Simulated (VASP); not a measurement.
Calculation: PBEsol GGA, VASP's PBE PAW potentials (set 64) (plane waves; VASP).

A VASP calculation is set up with these files.

POSCAR:
```
PbI2
1
    4.6178400000     0.0000000000     0.0000000000
   -2.3089200000     3.9991670000     0.0000000000
    0.0000000000     0.0000000000    14.5512300000
Pb I
2 4
Direct
  0.6666670000   0.3333330000   0.5001000000
  0.3333330000   0.6666670000   0.0001000000
  0.6666670000   0.3333330000   0.8713500000
  0.3333330000   0.6666670000   0.3713500000
  0.0000000000   0.0000000000   0.1285500000
  0.0000000000   0.0000000000   0.6285500000
```

INCAR:
```
! general
SYSTEM  = PbI2
PREC    = Accurate
ENCUT   = 300
LREAL   = .FALSE.   ! projection in real space or not
LASPH   = .TRUE.   ! aspherical one-centre terms

! electronic loop
EDIFF   = 1E-6   ! SCF stop (eV)
NELM    = 100
ALGO    = Normal   ! blocked Davidson
LMAXMIX = 4

! smearing
ISMEAR  = 0   ! Gaussian
SIGMA   = 0.01

! functional
GGA     = PS   ! PBEsol

! ions
ISIF    = 2

! output
LWAVE   = .FALSE.
LCHARG  = .FALSE.
```

File KPOINTS:
```
Automatic
0
G
 4 4 1
0 0 0
```

POTCAR, in this order: Pb_d I (PBE.64 set). Program: vasp_std.

The run wrote:

**OUTCAR**
```
 ion  position               nearest neighbor table
   1  0.667  0.333  0.500-   6 3.26   6 3.26   6 3.26   4 3.26   4 3.26   4 3.26
   2  0.333  0.667  0.000-   5 3.26   5 3.26   5 3.26   3 3.26   3 3.26   3 3.26
   3  0.667  0.333  0.871-   2 3.26   2 3.26   2 3.26
   4  0.333  0.667  0.371-   1 3.26   1 3.26   1 3.26
   5  0.000  0.000  0.129-   2 3.26   2 3.26   2 3.26
   6  0.000  0.000  0.629-   1 3.26   1 3.26   1 3.26
  LATTYP: Found a hexagonal cell.
 ALAT       =     4.6178400000
 C/A-ratio  =     3.1510901201
 Subroutine PRICEL returns:
 Original cell was already a primitive cell.
 Subroutine GETGRP returns: Found 12 space group operations
The static configuration has the point symmetry C_3v.
 The point group associated with its full space group is C_6v.
The dynamic configuration has the point symmetry C_3v.
 Subroutine INISYM returns: Found 12 space group operations
 Subroutine IBZKPT returns following result:
 Found      4 irreducible k-points:

 Following reciprocal coordinates:
            Coordinates               Weight
  0.000000  0.000000  0.000000      1.000000
  0.250000  0.000000  0.000000      6.000000
  0.500000  0.000000  0.000000      3.000000
...
```

### OSZICAR
```
       N       E                     dE             d eps       ncg     rms          rms(c)
DAV:   1     0.419331517232E+03    0.41933E+03   -0.18053E+04   272   0.999E+02
DAV:   2     0.247668936650E+02   -0.39456E+03   -0.38800E+03   318   0.313E+02
DAV:   3    -0.171227982228E+02   -0.41890E+02   -0.41750E+02   320   0.118E+02
DAV:   4    -0.189654556814E+02   -0.18427E+01   -0.18359E+01   335   0.322E+01
DAV:   5    -0.190183077558E+02   -0.52852E-01   -0.52837E-01   365   0.427E+00    0.466E+00
DAV:   6    -0.186421725270E+02    0.37614E+00   -0.61716E-01   307   0.510E+00    0.318E+00
DAV:   7    -0.186283862750E+02    0.13786E-01   -0.36711E-01   356   0.276E+00    0.111E+00
DAV:   8    -0.186241152631E+02    0.42710E-02   -0.58576E-02   316   0.182E+00    0.393E-01
DAV:   9    -0.186244969700E+02   -0.38171E-03   -0.49049E-03   357   0.468E-01    0.114E-01
DAV:  10    -0.186245791952E+02   -0.82225E-04   -0.55713E-04   317   0.188E-01    0.368E-02
DAV:  11    -0.186245969686E+02   -0.17773E-04   -0.78313E-05   390   0.563E-02    0.138E-02
DAV:  12    -0.186246005013E+02   -0.35327E-05   -0.14384E-05   286   0.196E-02    0.325E-03
DAV:  13    -0.186246005280E+02   -0.26671E-07   -0.12739E-06   269   0.885E-03
   1 F= -.18624601E+02 E0= -.18624601E+02  d E =-.113299E-21
```

OUTCAR:
```
------------------------ aborting loop because EDIFF is reached ----------------------------------------
  FORCE on cell =-STRESS in cart. coord.  units (eV):
  Direction    XX          YY          ZZ          XY          YZ          ZX
  --------------------------------------------------------------------------------------
  Total       -1.8573533     -1.8573535     -1.7224483      0.0000000      0.0000000      0.0000000
  in kB      -11.0738077    -11.0738091    -10.2694845      0.0000000      0.0000000      0.0000000
  external PRESSURE =     -10.8057004 kB  Pullay stress =       0.0000000 kB
  volume of cell :      268.73
      direct lattice vectors                 reciprocal lattice vectors
     4.617840000  0.000000000  0.000000000     0.216551461  0.125026037  0.000000000
    -2.308920000  3.999167000  0.000000000     0.000000000  0.250052073  0.000000000
     0.000000000  0.000000000 14.551230000     0.000000000  0.000000000  0.068722713
  FREE ENERGIE OF THE ION-ELECTRON SYSTEM (eV)
  ---------------------------------------------------
  free  energy   TOTEN  =       -18.6246005280 eV

  energy  without entropy=      -18.6246005280  energy(sigma->0) =      -18.62460053
```
(Selected blocks of OUTCAR.)

At this cut-off the stress carries a Pulay error, which pulls relaxed volumes low.

The structure comes from a computed database's PbI2 entry (P6_3mc); how it stands against other phases isn't given here. The cell was not relaxed at this level. The k-mesh is coarse (spacing up to 0.43 per Å, 2π included), so the numbers may not be converged in it.
